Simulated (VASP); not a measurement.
Here is a VASP 6.6.1 calculation.

Contents of INCAR:

```
PREC = Normal
ENCUT = 520
EDIFF = 1E-4
ISMEAR = 0
SIGMA = 0.15
LREAL = F
LASPH = T
NELM = 60
ALGO = Fast
ISIF = 3
LWAVE = F
LCHARG = F
GGA = PE
IBRION = 2
NSW = 24
EDIFFG = -0.08
```

Contents of KPOINTS:

```
Automatic mesh
0
Gamma
  4 3 3
```

The input POSCAR:

```
TiBrF3
1.0
    4.0599234700      0.0000000000      0.0000000000
    0.0000000000      4.1908887400      0.0000000000
    0.0000000000      0.0000000000      4.4119580900
Ti Br F
1 1 3
Direct
    0.5000000000      0.5000000000      0.5000000000
    0.0000000000      0.0000000000      0.0000000000
    0.0000000000      0.5000000000      0.5000000000
    0.5000000000      0.5000000000      0.0000000000
    0.5000000000      0.0000000000      0.5000000000
```

Potentials or basis: VASP PAW PBE potentials, release 64 (Ti_sv, Br, F).

The run is started by

```bash
$ cat potpaw_PBE.64/Ti_sv/POTCAR potpaw_PBE.64/Br/POTCAR potpaw_PBE.64/F/POTCAR > POTCAR
$ mpirun -np 1 vasp_std > vasp.out
```

(1) Estimate the space group after relaxing (to 0.05 Å).

(2) What does it give for the relaxed cell?

(3) What does it give for the band gap on the k mesh?

(4) What does it give for the relaxed volume?

## Answers

(1) Pm-3m (No. 221).

(2) a = 4.093 Å, b = 4.064 Å, c = 4.082 Å, α = 90.00°, β = 90.00°, γ = 90.00°.

(3) none (metal or under the smearing width).

(4) 13.58 Å³/atom.

Caveat: the k mesh is coarse (spacing up to 0.50 Å⁻¹), so the values aren't converged; semilocal functionals often make such compounds metallic where correlation or magnetic order opens a gap, which also shifts bond lengths.

The PBE cell relaxation behind this (5 atoms in its input) took 39 s of wall time on one MPI rank of Intel Xeon Platinum 8559C (Emerald Rapids). The host was shared, so the time is rough.
